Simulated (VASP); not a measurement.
VASP runs on TlBr (space group Cmcm) share one base input (PBEsol GGA, plane waves, VASP's PBE PAW potentials (set 64)) and change the settings named in each case.

INCAR:
```
SIGMA = 0.01
ALGO = Normal
LASPH = .TRUE.
LMAXMIX = 4   # l cut-off of mixed one-centre charges
ISIF = 2   # forces and stress, cell fixed
LCHARG = .FALSE.
PREC = Accurate
LREAL = .FALSE.   # projection in real space or not
GGA = PS   # PBEsol
SYSTEM = TlBr
ENCUT = 300   # plane-wave cut-off (eV)
LWAVE = .FALSE.
ISMEAR = 0
EDIFF = 1E-6   # SCF stop (eV)
NELM = 100
```

### KPOINTS
```
Automatic mesh
0
Gamma
5 5 4
0 0 0
```

### POSCAR
```
TlBr
6.6030040
  0.3346590431  -0.9423392747   0.0000000000
  0.3346590431   0.9423392747   0.0000000000
  0.0000000000   0.0000000000   0.7529542614
Tl Br
2 2
Direct
  0.3889300000   0.6110700000   0.7500000000
  0.6110700000   0.3889300000   0.2500000000
  0.8632600000   0.1367400000   0.2500000000
  0.1367400000   0.8632600000   0.7500000000
```

POTCAR, in this order: Tl_d Br (PBE.64 set). Program: vasp_std.

| change | E(σ→0) (eV/atom) | pressure (GPa) |
|---|---|---|
| base run | -3.0145 | -1.46 |
| GGA removed, POTCAR Tl_d Br (LDA.64 set) | -3.2448 | -2.87 |
| GGA_COMPAT = .FALSE., LNONCOLLINEAR = .TRUE., LSORBIT = .TRUE., MAGMOM = 0.0 0.0 0.0 0.0 0.0 0.0 0.0 0.0 0.0 0.0 0.0 0.0, program vasp_ncl | -3.1252 | -1.61 |
| KPOINTS 1×1×1 Γ-centred mesh | -3.4928 | -5.77 |
 Energies of different potentials or functionals have different zeros.

The structure comes from a computed database's TlBr entry (Cmcm); how it stands against other phases isn't given here. The cell was not relaxed at this level.
